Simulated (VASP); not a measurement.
Computed with LDA (Ceperley-Alder, Perdew-Zunger), VASP's LDA PAW potentials (set 64) (plane waves; VASP 6.6.1).

VASP input:

**INCAR**
```
! general
SYSTEM  = ZnCl2
PREC    = Accurate
ENCUT   = 400
LREAL   = .FALSE.   ! projection in real space or not
LASPH   = .TRUE.   ! aspherical one-centre terms

! electronic loop
EDIFF   = 1E-7
NELM    = 100   ! most electronic steps
ALGO    = Normal
LMAXMIX = 4

! smearing
ISMEAR  = -5

! ions
ISIF    = 2

! output
LWAVE   = .FALSE.
LCHARG  = .TRUE.
LORBIT  = 11   ! lm-projected
NEDOS   = 601   ! DOS grid

! other
LEFG    = .TRUE.
```

POSCAR:
```
ZnCl2
1
    3.5864713330     0.0000000000     0.0000000000
    0.0000000000     3.5864713330     0.0000000000
    0.0000000000    -0.0000000000    10.1593247306
Zn Cl
2 4
Direct
  0.0000000000   1.0000000000   0.0000000000
  0.5000000000   0.5000000000   0.5000000000
  0.5000000000   1.0000000000   0.1325475104
  0.5000000000   1.0000000000   0.6325475104
  0.0000000000   0.5000000000   0.3674524896
  0.0000000000   0.5000000000   0.8674524896
```

KPOINTS:
```
kpoints
0
G
7 7 3
```

POTCAR, in this order: Zn Cl (LDA.64 set). Program: vasp_std.

Estimate the energy per atom (σ→0), band gap (on the k-mesh).

* **energy per atom (σ→0)**: -3.248 eV/atom
* **band gap (on the k-mesh)**: 3.66 eV

**OSZICAR**
```
...
DAV:   9    -0.194867774336E+02    0.20301E-02   -0.63411E-02  1732   0.441E+00    0.233E-01
DAV:  10    -0.194868686014E+02   -0.91168E-04   -0.69122E-03  1639   0.150E+00    0.904E-02
DAV:  11    -0.194869029427E+02   -0.34341E-04   -0.10048E-03  1683   0.388E-01    0.392E-02
DAV:  12    -0.194869286417E+02   -0.25699E-04   -0.14015E-04  1653   0.906E-02    0.236E-02
DAV:  13    -0.194869141194E+02    0.14522E-04   -0.83286E-05  1931   0.171E-01    0.408E-03
DAV:  14    -0.194869150989E+02   -0.97941E-06   -0.10482E-05  1473   0.246E-02    0.603E-03
DAV:  15    -0.194869151348E+02   -0.35991E-07   -0.33116E-07  1252   0.669E-03
   1 F= -.19486915E+02 E0= -.19486915E+02  d E =0.000000E+00
```

The structure comes from a computed database's ZnCl2 entry (P4_2/nmc); how it stands against other phases isn't given here. It was relaxed first, which changed the volume by -12 %.
